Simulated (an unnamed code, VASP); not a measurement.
# ZrSe2: VASP beside the unnamed code, part 3 of 3

One calculation is typed for both programs; each brings its own data sets. How far apart do they land? The cell is taken from a series of runs on this material, whose earlier steps may have relaxed, scaled, displaced or heated it; both programs get it as it stands.

VASP 6.6.1 and the unnamed code.

So far: The structure; the unnamed code: zone-centre phonons, PBE, pair 1; VASP: zone-centre phonons, PBE, pair 1; Comparison.

**5. VASP: zone-centre phonons, PBE, pair 2**

Level of this step: PBE; plane waves and PAW (Zr_sv, Se) (VASP).

Second derivatives magnify differences that forces hide, and they need a tight electronic threshold.

File INCAR:

```
SYSTEM = ZrSe2
PREC = Accurate
ENCUT = 500
EDIFF = 1E-08
NELM = 120
ISMEAR = 0
SIGMA = 0.01
LREAL = .FALSE.
ALGO = Normal
GGA = PE
NBANDS = 18
LASPH = .TRUE.
LORBIT = 11
LWAVE = .FALSE.
LCHARG = .FALSE.
ISIF = 2
IBRION = 8
GGA_COMPAT = .FALSE.
EFERMI = MIDGAP
NELMDL = -8
KPAR = 2
```

File POSCAR:

```
ZrSe2
1.0
    3.7988919932      0.0000000000      0.0000000000
   -1.8994459966      3.4215344512      0.0000000000
    0.0000000000      0.0000000000     29.9272000000
Zr Se
1 2
Direct
    0.0000000000      0.0000000000      0.3341441899
    0.3307551082      0.6615102164      0.3858585598
    0.6692448918      0.3384897836      0.2824298200
```

File KPOINTS:

```
Automatic mesh
0
Gamma
12 12 1
0 0 0
```

Potentials, in the order of the species: Zr_sv and Se (PBE family, release 64).

Command:

```sh
mpirun -np 2 vasp_std
```

Numbers of over 12 decimals in the logs are rounded to 6 here.

What it wrote:

```text
[... set-up lines as in an earlier step ...]
 entering main loop
       N       E                     dE             d eps       ncg     rms          rms(c)
DAV:   1     0.171712180834E+03    0.17171E+03   -0.93472E+03  1956   0.912E+02
DAV:   2     0.421171224200E+00   -0.17129E+03   -0.16749E+03  2176   0.207E+02
DAV:   3    -0.204245655976E+02   -0.20846E+02   -0.20798E+02  2662   0.685E+01
DAV:   4    -0.213713217501E+02   -0.94676E+00   -0.94538E+00  2380   0.115E+01
[...]
DAV:  27    -0.195580662803E+02   -0.33733E-07    0.13980E-09  1344   0.396E-05    0.611E-06
DAV:  28    -0.195580662998E+02   -0.19445E-07    0.13929E-09  1286   0.275E-05    0.402E-06
DAV:  29    -0.195580663027E+02   -0.29950E-08    0.14675E-09  1094   0.128E-05
   1 F= -.19558066E+02 E0= -.19558066E+02  d E =0.000000E+00
 Linear response reoptimize wavefunctions to high precision
DAV:   1    -0.195580663050E+02   -0.22992E-08    0.14767E-09  1304   0.852E-06
DAV:   2    -0.195580663051E+02   -0.20009E-10    0.14797E-09  1048   0.281E-06
[...]
RMM:  15    -0.817428623628E-01   -0.10905E-06    0.52037E-08  3793   0.115E-04    0.161E-05
RMM:  16    -0.817428448740E-01    0.17489E-07   -0.24275E-07  4009   0.848E-05    0.741E-06
RMM:  17    -0.817428410253E-01    0.38487E-08   -0.94807E-08  4112   0.690E-05    0.624E-06
 first order change of Fermi-energy   0.17540E+00
 force on displaced ion       2 direction 2 :  -0.000  -3.214   0.352
 Linear response progress:
  Degree of freedom:   6/  6
       N       E                     dE             d eps       ncg     rms          rms(c)
RMM:   1    -0.121425995151E+00   -0.12143E+00   -0.71400E-03  3953   0.128E+00
RMM:   2    -0.114141543762E+00    0.72845E-02   -0.68906E-03  3070   0.384E-01    0.138E-01
RMM:   3    -0.114219762767E+00   -0.78219E-04   -0.71776E-04  3042   0.130E-01    0.956E-02
RMM:   4    -0.114350881719E+00   -0.13112E-03   -0.26492E-04  3453   0.672E-02    0.299E-02
[...]
RMM:  13    -0.114363635473E+00   -0.27938E-07   -0.58336E-07  4013   0.286E-04    0.331E-05
RMM:  14    -0.114363627069E+00    0.84041E-08    0.29401E-07  3790   0.192E-04    0.113E-05
RMM:  15    -0.114363621628E+00    0.54410E-08    0.62178E-08  4017   0.124E-04    0.829E-06
 first order change of Fermi-energy  -0.23345E+00
 force on displaced ion       2 direction 3 :   0.000   0.367  -7.563
 Linear response finished
```

OUTCAR, selected parts (step 5):

```text
  Total       -0.3071985     -1.8579270      0.0362855      0.0000000     -0.0024940      0.0000000
  in kB       -1.2652775     -7.6523579      0.1494514      0.0000000     -0.0102721      0.0000000
  external PRESSURE =      -2.9227280 kB  Pullay stress =       0.0000000 kB

 POSITION                                       TOTAL-FORCE (eV/Angst)
 -----------------------------------------------------------------------------------
      0.00000      0.00000     10.00000        -0.000000      0.000000      0.000000
      0.00000      2.26338     11.54767        -0.000000     -0.000788      0.014852
      1.89945      1.15815      8.45233         0.000000      0.000788     -0.014852
 -----------------------------------------------------------------------------------
    total drift:                                0.000001      0.000001     -0.000002

[... 1 part as in an earlier step ...]

[... 1 further part left out ...]
```

**6. The unnamed code: zone-centre phonons, PBE, pair 2**

The same cell, functional and mesh now go to the unnamed code, which takes its cutoff from its data sets.

The cell is taken from a series of runs on this material, whose earlier steps may have relaxed, scaled, displaced or heated it; both programs get it as it stands.

File input.yaml:

```yaml
crystal:
  lattice:
    - [3.7988919932, 0.0, 0.0]
    - [-1.8994459966, 3.4215344512, 0.0]
    - [0.0, 0.0, 29.9272]
  atoms:
    - { symbol: Zr, position: [0.0, 0.0, 0.3341441899] }
    - { symbol: Se, position: [0.3307551082, 0.6615102164, 0.3858585598] }
    - { symbol: Se, position: [0.6692448918, 0.3384897836, 0.28242982] }
  periodic: [true, true, false]
kpoints:
  mp_grid: { grid: [12, 12, 1] }
hamiltonian:
  xc: pbe
  pseudopotentials: { kind: paw, paw: { folder: soft_1 } }
scf:
  occupations: { method: fixed }
output:
  eigenvalues: true
phonons:
  method: dfpt
```

Command:

```sh
dft run input.yaml --threads 4 --pin off --max-ram 16384MiB --backend cpu --events-out ev --progress --plain --runs-dir out
```

What it wrote:

```text
[...]
Crystal: 3 atoms, lattice volume = 388.995 Å³
Basis set: ecut = 420 eV, 7637 PW (Γ), exchange–correlation on 54×54×432 points (8 copies of the dense FFT grid, shifted against one another)
Bands: 27, of which v1, the nominal top of the filled ones, is band 22 counted from 1 (21 counted from 0)
Symmetry: 4 space group operations
[...]
k-point 2: bands = [... 18 lower, -8.0356, -7.3384, -6.3210, -6.2485, -4.6783, -3.8530, -3.4413, -2.1926, ... 1 higher]
  k-point 42: bands = [... 18 lower, -8.2393, -7.9597, -7.7996, -7.0489, -4.1167, -3.6364, -2.9650, -1.9722, ... 1 higher]
[...]
ASR residual: 1.355e-4 → 0.000e0 eV/Å²; symmetrization residual: 1.811e-5 eV/Å²
[...]
ASR residual per site (eV/Å²): 6.92e-5 1.29e-4 1.36e-4
  Γ frequencies (cm⁻¹): 0.00 0.00 0.00 90.81 93.86 136.88 140.17 177.43 237.92
[...]
[key lines of the parts left out:]
SCF converged after 11 iterations
Free energy (F): -15126.069226 eV
Fermi energy:    -5.679017 eV
```

It took 54 s on 4 threads of AMD EPYC 9R45 (Zen 5), shared host; peak memory 1.9 GiB.

**7. Side by side**

What differs besides the data sets and the points named for the pairs above, as far as they apply: the data sets hold 44 valence electrons in the unnamed code (on its PAW soft_1 files) and 24 in VASP. Total energies have different zeros and are not compared.

Both answers:

```
             quantity  unnamed  VASP  difference
optical mode 1 (cm⁻¹)    90.8   91.9     -1.18 %
optical mode 2 (cm⁻¹)    93.9   96.7     -2.98 %
optical mode 3 (cm⁻¹)   136.9  137.2     -0.27 %
optical mode 4 (cm⁻¹)   140.2  140.8     -0.42 %
optical mode 5 (cm⁻¹)   177.4  177.7     -0.15 %
optical mode 6 (cm⁻¹)   237.9  237.9     +0.00 %
```

Modes are paired by rising frequency, not by their patterns, so a pair may set unlike modes beside each other; they are those without the splitting of longitudinal modes. Where the cell holds vacuum, a pressure given here is an average over it and none of the material.

**8. Outcome**

```json
{
 "r.m.s. difference of the optical zone-centre modes, each program's sorted by frequency (zone-centre phonons, PBE, pair 1)": "2.7 cm⁻¹",
 "difference in optical mode 2 (zone-centre phonons, PBE, pair 1)": "-5.8 %",
 "r.m.s. difference of the optical zone-centre modes, each program's sorted by frequency (zone-centre phonons, PBE, pair 2)": "1.3 cm⁻¹",
 "difference in optical mode 2 (zone-centre phonons, PBE, pair 2)": "-3.0 %"
}
```

What this shows: The r.m.s. difference of the optical zone-centre modes, each program's sorted by frequency is 2.7 cm⁻¹ (zone-centre phonons, PBE, pair 1). The data sets hold unlike numbers of valence electrons (44 in the unnamed code and 24 in VASP), so part of the differences may come from the potentials. Among the rows given in per cent, the largest difference of the zone-centre phonons, PBE, pair 1 pair is in optical mode 2, -5.8 %. Among the rows given in per cent, the largest difference of the zone-centre phonons, PBE, pair 2 pair is in optical mode 2, -3.0 %. How closely two codes agree says nothing of how well the functional describes the real material.

[Lines on the potential files, build, host, timing and source positions are cut from VASP's logs without a mark.]

[Logs are printed without paths, hosts, clocks, repeated set-up lines and the standing remarks that a program may print on its own settings, such as how far it seeks lower states.]

[Hosts, paths, dates, database ids (printed as entryN), source tags and the programs' standing remarks are cut or masked in the printed files.]

[VASP runs that did not converge can be left out without a line of their own.]
